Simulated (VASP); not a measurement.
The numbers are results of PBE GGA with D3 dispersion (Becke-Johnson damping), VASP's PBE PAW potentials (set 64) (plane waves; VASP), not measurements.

A VASP calculation is set up with these files.

INCAR:
```
! general
SYSTEM  = MoSe2 bilayer
PREC    = Accurate
ENCUT   = 400   ! plane-wave cut-off (eV)
LREAL   = .FALSE.   ! projection in real space or not
LASPH   = .TRUE.
ISYM    = 0

! electronic loop
EDIFF   = 1E-6
NELM    = 100
ALGO    = Normal   ! blocked Davidson
LMAXMIX = 4   ! l cut-off of mixed one-centre charges

! smearing
ISMEAR  = 0   ! Gaussian
SIGMA   = 0.05

! functional
GGA     = PE   ! PBE
IVDW    = 12   ! D3, Becke-Johnson

! ions
ISIF    = 2   ! forces and stress, cell fixed

! output
LWAVE   = .FALSE.
LCHARG  = .FALSE.
LORBIT  = 11   ! lm-projected
LVHAR   = .TRUE.

! other
LDIPOL  = .TRUE.
IDIPOL  = 3
DIPOL   = 0.5 0.5 0.5
EFIELD  = 0.05
```

File POSCAR:
```
MoSe2 bilayer
1
    3.2823387663     0.0000000000    -0.0000000000
   -1.6411693832     2.8425890235    -0.0000000000
   -0.0000000000     0.0000000000    25.9215247485
Mo Se
2 4
Direct
  0.6666670000   0.3333330000   0.3759189594
  0.3333330000   0.6666670000   0.6240810406
  0.3333330000   0.6666670000   0.4406091390
  0.3333330000   0.6666670000   0.3112129957
  0.6666670000   0.3333330000   0.6887870043
  0.6666670000   0.3333330000   0.5593908610
```

**KPOINTS_OPT**
```
k-points along high-symmetry lines
15
Line-mode
Reciprocal
  0.000000   0.000000   0.000000 ! GAMMA
  0.500000   0.000000   0.000000 ! M

  0.500000   0.000000   0.000000 ! M
  0.333333   0.333333   0.000000 ! K

  0.333333   0.333333   0.000000 ! K
  0.000000   0.000000   0.000000 ! GAMMA
```

### KPOINTS
```
K-points
0
gamma
 12 12 1
```

POTCAR, in this order: Mo_sv Se (PBE.64 set). Program: vasp_std.

The resulting files:

**OSZICAR**
```
       N       E                     dE             d eps       ncg     rms          rms(c)
DAV:   1     0.369835217231E+03    0.36984E+03   -0.24833E+04  5940   0.116E+03
DAV:   2    -0.159074625751E+02   -0.38574E+03   -0.37844E+03  5942   0.301E+02
DAV:   3    -0.410987850946E+02   -0.25191E+02   -0.24926E+02  5636   0.697E+01
DAV:   4    -0.418727663803E+02   -0.77398E+00   -0.77071E+00  6101   0.117E+01
DAV:   5    -0.418921659391E+02   -0.19400E-01   -0.19379E-01  5978   0.171E+00    0.251E+01
DAV:   6    -0.406551758354E+02    0.12370E+01   -0.16578E+01  5153   0.207E+01    0.753E+00
DAV:   7    -0.403646169601E+02    0.29056E+00   -0.11794E+01  5113   0.153E+01    0.701E+00
DAV:   8    -0.399012583153E+02    0.46336E+00   -0.20635E+00  5837   0.724E+00    0.169E+00
DAV:   9    -0.399074754536E+02   -0.62171E-02   -0.21026E-01  6354   0.217E+00    0.109E+00
DAV:  10    -0.398988228540E+02    0.86526E-02   -0.46388E-02  6058   0.123E+00    0.239E-01
DAV:  11    -0.398986712424E+02    0.15161E-03   -0.31683E-03  6221   0.297E-01    0.893E-02
DAV:  12    -0.398983614394E+02    0.30980E-03   -0.63413E-04  5541   0.128E-01    0.397E-02
DAV:  13    -0.398982983519E+02    0.63087E-04   -0.25052E-04  5819   0.757E-02    0.346E-02
DAV:  14    -0.398983053788E+02   -0.70269E-05   -0.63536E-05  6127   0.376E-02    0.217E-02
DAV:  15    -0.398983893560E+02   -0.83977E-04   -0.95488E-05  5533   0.398E-02    0.137E-02
DAV:  16    -0.398984842030E+02   -0.94847E-04   -0.13544E-05  4794   0.158E-02    0.111E-02
DAV:  17    -0.398985415171E+02   -0.57314E-04   -0.11419E-05  4884   0.131E-02    0.336E-03
DAV:  18    -0.398985667596E+02   -0.25243E-04   -0.42775E-06  4527   0.705E-03    0.226E-03
DAV:  19    -0.398985826565E+02   -0.15897E-04   -0.97741E-07  3883   0.470E-03    0.135E-03
DAV:  20    -0.398985976841E+02   -0.15028E-04   -0.31906E-06  3889   0.360E-03    0.114E-03
DAV:  21    -0.398986118162E+02   -0.14132E-04   -0.42630E-07  3595   0.189E-03    0.632E-04
DAV:  22    -0.398986230787E+02   -0.11263E-04   -0.51683E-07  3572   0.162E-03    0.567E-04
DAV:  23    -0.398986295602E+02   -0.64815E-05   -0.35755E-07  3516   0.119E-03    0.285E-04
DAV:  24    -0.398986316906E+02   -0.21304E-05   -0.12430E-07  3204   0.751E-04    0.121E-04
DAV:  25    -0.398986321316E+02   -0.44098E-06   -0.26605E-08  2798   0.416E-04
   1 F= -.42346572E+02 E0= -.42346572E+02  d E =-.122536E-12
       N       E                     dE             ncg
```

### OUTCAR
```
------------------------ aborting loop because EDIFF is reached ----------------------------------------
 Edisp (eV)   -2.44794
  FORCE on cell =-STRESS in cart. coord.  units (eV):
  Direction    XX          YY          ZZ          XY          YZ          ZX
  --------------------------------------------------------------------------------------
  Total      -0.31273    -0.31268    -0.45671     0.00005     0.00000    -0.00000
  in kB      -2.07167    -2.07136    -3.02547     0.00032     0.00000    -0.00001
  external pressure =       -2.39 kB  Pullay stress =        0.00 kB
  volume of cell :      241.86
      direct lattice vectors                 reciprocal lattice vectors
     3.282338766  0.000000000  0.000000000     0.304660814  0.175895986  0.000000000
    -1.641169383  2.842589023  0.000000000     0.000000000  0.351791973  0.000000000
     0.000000000  0.000000000 25.921524749     0.000000000  0.000000000  0.038577978
  FREE ENERGIE OF THE ION-ELECTRON SYSTEM (eV)
  ---------------------------------------------------
  free  energy   TOTEN  =       -42.3465723336 eV

  energy  without entropy=      -42.3465723336  energy(sigma->0) =      -42.34657233

 total charge

# of ion       s       p       d       tot
------------------------------------------
    1        2.273   6.187   3.947  12.407
    2        2.273   6.187   3.947  12.407
    3        1.480   2.329   0.065   3.874
    4        1.478   2.330   0.062   3.871
    5        1.478   2.331   0.062   3.871
    6        1.481   2.328   0.065   3.873
--------------------------------------------------
tot         10.463  21.691   8.148  40.302
```
(Selected blocks of OUTCAR.)

The cell holds a wide vacuum, so values per volume refer to the whole cell. The sign of EFIELD follows VASP, where electrons move along the field's direction.

The cell is a sheet with vacuum, built from a generated structure.
